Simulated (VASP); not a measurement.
FeGe (B20): the formation energy from VASP (plane waves, PAW) at several levels of theory. The references are the elements' solids at the same level; no temperature or zero-point terms are added. The magnetic state of FeGe differs between the levels: the LDA run has no moments, while the others are ferromagnetic, with about 1.1 μB per Fe in PBE and PBEsol and 2.2 μB in r2SCAN. Real FeGe is magnetic (a long-period helix, which these cells can't hold).

```tsv
level	formation energy (eV/atom)
LDA	-0.273
PBE	-0.097
PBEsol	-0.205
r2SCAN	0.101
```

The cell of the LDA run:

```cif
data_Fe4Ge4
_chemical_formula_sum 'Fe4 Ge4'
_space_group_name_H-M_alt 'P213'
_space_group_IT_number 198
_space_group_name_Hall 'P 2ac 2ab 3'
_cell_length_a 4.53698
_cell_length_b 4.53698
_cell_length_c 4.53698
_cell_angle_alpha 90.000
_cell_angle_beta 90.000
_cell_angle_gamma 90.000
loop_
_atom_site_label
_atom_site_type_symbol
_atom_site_symmetry_multiplicity
_atom_site_Wyckoff_symbol
_atom_site_fract_x
_atom_site_fract_y
_atom_site_fract_z
_atom_site_occupancy
Fe1 Fe 4 a 0.13493 0.13493 0.13493 1
Ge1 Ge 4 a 0.83856 0.83856 0.83856 1
```

Only levels that ran to the end are used. Left out are those held back, those with too coarse a band path, GW runs whose mesh misses a band edge, hybrids' fits of cells that aren't cubic and levels without matching references; a question may draw on a part of the rest.
